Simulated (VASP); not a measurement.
These are PBEsol GGA, VASP's PBE PAW potentials (set 64) (plane waves; VASP) values and carry that method's errors.

VASP ran on this input.

### KPOINTS
```
Automatic mesh
0
Gamma
5 5 5
0 0 0
```

File POSCAR:
```
BaRh2
1
    0.0000000000     3.9574050000     3.9574050000
    3.9574050000     0.0000000000     3.9574050000
    3.9574050000     3.9574050000     0.0000000000
Ba Rh
2 4
Direct
  0.4976940000   0.5012290000   0.4993780000
  0.7566350000   0.7522780000   0.7455330000
  0.1341760000   0.1162360000   0.6301370000
  0.1303710000   0.6183270000   0.1302910000
  0.1223020000   0.1359950000   0.1074220000
  0.6088220000   0.1259350000   0.1372390000
```

**INCAR**
```
SYSTEM = BaRh2
PREC = Accurate; ENCUT = 300; LREAL = .FALSE.
LASPH = .TRUE.
EDIFF = 1E-6; NELM = 100; ALGO = Normal
LMAXMIX = 4
ISMEAR = -1; SIGMA = 0.136
GGA = PS
ISPIN = 2
ISIF = 2
LWAVE = .FALSE.; LCHARG = .FALSE.; LORBIT = 11
```

POTCAR, in this order: Ba_sv Rh_pv (PBE.64 set). Program: vasp_std. The INCAR's line for the spin-polarised start is left out here.

Output of the run:

File OSZICAR:
```
       N       E                     dE             d eps       ncg     rms          rms(c)
DAV:   1     0.656117383895E+03    0.65612E+03   -0.35628E+04 14600   0.112E+03
DAV:   2    -0.547956426027E+01   -0.66160E+03   -0.63451E+03 14334   0.384E+02
DAV:   3    -0.386698920110E+02   -0.33190E+02   -0.31753E+02 16404   0.817E+01
DAV:   4    -0.399001383199E+02   -0.12302E+01   -0.12225E+01 16046   0.117E+01
DAV:   5    -0.399342462738E+02   -0.34108E-01   -0.34095E-01 15478   0.185E+00    0.200E+01
DAV:   6    -0.384600600917E+02    0.14742E+01   -0.25294E+01 13918   0.260E+01    0.814E+00
DAV:   7    -0.373051220796E+02    0.11549E+01   -0.43192E+00 13878   0.115E+01    0.540E+00
DAV:   8    -0.373439626059E+02   -0.38841E-01   -0.64796E-01 15850   0.597E+00    0.329E+00
DAV:   9    -0.372918773797E+02    0.52085E-01   -0.51934E-01 13996   0.580E+00    0.187E+00
DAV:  10    -0.372500631181E+02    0.41814E-01   -0.12691E-01 13538   0.280E+00    0.403E-01
DAV:  11    -0.372507024757E+02   -0.63936E-03   -0.80659E-03 13448   0.703E-01    0.283E-01
DAV:  12    -0.372502737374E+02    0.42874E-03   -0.25967E-03 13442   0.544E-01    0.201E-01
DAV:  13    -0.372501123621E+02    0.16138E-03   -0.43854E-04 13810   0.191E-01    0.508E-02
DAV:  14    -0.372501302606E+02   -0.17898E-04   -0.11900E-04 13568   0.103E-01    0.431E-02
DAV:  15    -0.372501145765E+02    0.15684E-04   -0.52562E-05 13428   0.779E-02    0.184E-02
DAV:  16    -0.372501145954E+02   -0.18861E-07   -0.30348E-06 10380   0.129E-02
   1 F= -.37250115E+02 E0= -.37033629E+02  d E =-.432971E+00  mag=    -0.0001
```

OUTCAR:
```
------------------------ aborting loop because EDIFF is reached ----------------------------------------
  FORCE on cell =-STRESS in cart. coord.  units (eV):
  Direction    XX          YY          ZZ          XY          YZ          ZX
  --------------------------------------------------------------------------------------
  Total       -2.8234075     -2.8598896     -2.9833965     -0.0724359      0.0034685     -0.0717542
  in kB      -36.4941002    -36.9656507    -38.5620454     -0.9362738      0.0448321     -0.9274630
  external PRESSURE =     -37.3405988 kB  Pullay stress =       0.0000000 kB
  volume of cell :      123.95
      direct lattice vectors                 reciprocal lattice vectors
     0.000000000  3.957405000  3.957405000    -0.126345421  0.126345421  0.126345421
     3.957405000  0.000000000  3.957405000     0.126345421 -0.126345421  0.126345421
     3.957405000  3.957405000  0.000000000     0.126345421  0.126345421 -0.126345421
 POSITION                                       TOTAL-FORCE (eV/Angst)
 -----------------------------------------------------------------------------------
      3.95981      3.94582      3.95314        -0.044604      0.130877      0.197550
      5.92744      5.94469      5.97138         0.049840     -0.014226     -0.108401
      2.95370      3.02470      0.99098         0.121389     -0.105875     -0.065966
      2.96258      1.03155      2.96290         0.000432     -0.202280      0.014272
      0.96330      0.90911      1.02219         0.009121      0.173056     -0.196361
      1.04149      2.95247      2.90773        -0.136177      0.018447      0.158906
 -----------------------------------------------------------------------------------
    total drift:                               -0.000347     -0.000531      0.000067
  FREE ENERGIE OF THE ION-ELECTRON SYSTEM (eV)
  ---------------------------------------------------
  free  energy   TOTEN  =       -37.2501145954 eV

  energy  without entropy=      -36.8171434929  energy(sigma->0) =      -37.03362904

 total charge

# of ion       s       p       d       tot
------------------------------------------
    1        2.042   5.529   0.564   8.134
    2        2.042   5.529   0.561   8.131
    3        0.411   6.145   7.154  13.711
    4        0.409   6.143   7.154  13.706
    5        0.410   6.144   7.155  13.708
    6        0.410   6.144   7.153  13.706
--------------------------------------------------
tot          5.723  35.632  29.741  71.096

 magnetization (x)

# of ion       s       p       d       tot
------------------------------------------
    1        0.000  -0.000   0.000   0.000
    2        0.000  -0.000   0.000   0.000
    3       -0.000  -0.000  -0.000  -0.000
    4       -0.000  -0.000  -0.000  -0.000
    5        0.000   0.000  -0.000  -0.000
    6       -0.000  -0.000  -0.000  -0.000
--------------------------------------------------
tot          0.000  -0.000  -0.000  -0.000
```
(Selected blocks of OUTCAR.)

At this cut-off the stress carries a Pulay error, which pulls relaxed volumes low. The run has a spin-polarised start.

The structure comes from a computed database's BaRh2 entry; how it stands against other phases isn't given here. The cell was not relaxed at this level, atoms are displaced from their ideal sites.
